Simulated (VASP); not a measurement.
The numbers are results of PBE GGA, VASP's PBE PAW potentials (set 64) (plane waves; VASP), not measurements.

Input for VASP

### INCAR
```
ALGO=Normal
LWAVE=.FALSE.
LCHARG=.FALSE.
GGA=PE   ! PBE
LASPH=.TRUE.
NELM=100
ISMEAR=0
ICHARG=11   ! fixed density
SYSTEM=Na2S
PREC=Accurate
LREAL=.FALSE.
EDIFF=1E-6   ! SCF stop (eV)
ENCUT=520
SIGMA=0.05   ! width (eV)
```

**POSCAR**
```
Na2S
1
    0.0000000000     3.2820088484     3.2820088484
    3.2820088484    -0.0000000000     3.2820088484
    3.2820088484     3.2820088484     0.0000000000
Na S
2 1
Direct
  0.2500000000   0.2500000000   0.2500000000
  0.7500000000   0.7500000000   0.7500000000
  0.0000000000   0.0000000000   1.0000000000
```

### KPOINTS
```
k-points along high-symmetry lines
15
Line-mode
Reciprocal
  0.000000   0.000000   0.000000 ! GAMMA
  0.500000   0.000000   0.500000 ! X

  0.500000   0.000000   0.500000 ! X
  0.625000   0.250000   0.625000 ! U

  0.375000   0.375000   0.750000 ! K
  0.000000   0.000000   0.000000 ! GAMMA

  0.000000   0.000000   0.000000 ! GAMMA
  0.500000   0.500000   0.500000 ! L

  0.500000   0.500000   0.500000 ! L
  0.500000   0.250000   0.750000 ! W

  0.500000   0.250000   0.750000 ! W
  0.500000   0.000000   0.500000 ! X
```

POTCAR, in this order: Na_pv S (PBE.64 set). Program: vasp_std. Read from the step before: CHGCAR.

The run wrote:

### OSZICAR
```
       N       E                     dE             d eps       ncg     rms          rms(c)
DAV:   1     0.142290815822E+03    0.14229E+03   -0.10607E+04  2520   0.147E+03
DAV:   2     0.126313965278E+01   -0.14103E+03   -0.13868E+03  2682   0.368E+02
DAV:   3    -0.945512119841E+01   -0.10718E+02   -0.10520E+02  3240   0.984E+01
DAV:   4    -0.966623214063E+01   -0.21111E+00   -0.21092E+00  2904   0.146E+01
DAV:   5    -0.967031710079E+01   -0.40850E-02   -0.40848E-02  3300   0.212E+00
DAV:   6    -0.967046846657E+01   -0.15137E-03   -0.15136E-03  2992   0.381E-01
DAV:   7    -0.967047804063E+01   -0.95741E-05   -0.95741E-05  3450   0.903E-02
DAV:   8    -0.967047849930E+01   -0.45867E-06   -0.45865E-06  2708   0.178E-02
   1 F= -.96704785E+01 E0= -.96704785E+01  d E =-.133748E-16
```

File OUTCAR:
```
 val. band max:        0.1449948274   @ k =   0.0000   0.0000   0.0000

 cond. band min:       2.5955632246   @ k =   0.0000   0.0000   0.0000



 k-point     1 :       0.0000    0.0000    0.0000
  band No.  band energies     occupation
      1     -22.1206      2.00000
      2     -22.1206      2.00000
      3     -22.1206      2.00000
      4     -22.0688      2.00000
      5     -22.0688      2.00000
      6     -22.0688      2.00000
      7      -9.9822      2.00000
      8       0.1450      2.00000
      9       0.1450      2.00000
     10       0.1450      2.00000
     11       2.5956      0.00000
     12       7.8503      0.00000
     13       7.8503      0.00000
     14       7.8503      0.00000

 k-point     2 :       0.0357    0.0000    0.0357
  band No.  band energies     occupation
      1     -22.1208      2.00000
      2     -22.1207      2.00000
      3     -22.1198      2.00000
      4     -22.0698      2.00000
      5     -22.0687      2.00000
      6     -22.0687      2.00000
      7      -9.9784      2.00000
      8       0.1045      2.00000
      9       0.1386      2.00000
     10       0.1386      2.00000
     11       2.6563      0.00000
     12       7.8178      0.00000
     13       7.8673      0.00000
     14       7.8673      0.00000

 k-point     3 :       0.0714    0.0000    0.0714
  band No.  band energies     occupation
      1     -22.1211      2.00000
      2     -22.1211      2.00000
      3     -22.1174      2.00000
      4     -22.0726      2.00000
      5     -22.0685      2.00000
      6     -22.0685      2.00000
      7      -9.9671      2.00000
      8      -0.0051      2.00000
      9       0.1199      2.00000
     10       0.1199      2.00000
     11       2.8251      0.00000
     12       7.7251      0.00000
     13       7.9179      0.00000
     14       7.9179      0.00000

 k-point     4 :       0.1071    0.0000    0.1071
  band No.  band energies     occupation
      1     -22.1218      2.00000
...
```

The density is held fixed in this step, so its total energy and stress have no physical meaning.

The compound is Na2S in the antifluorite structure. It was relaxed first.
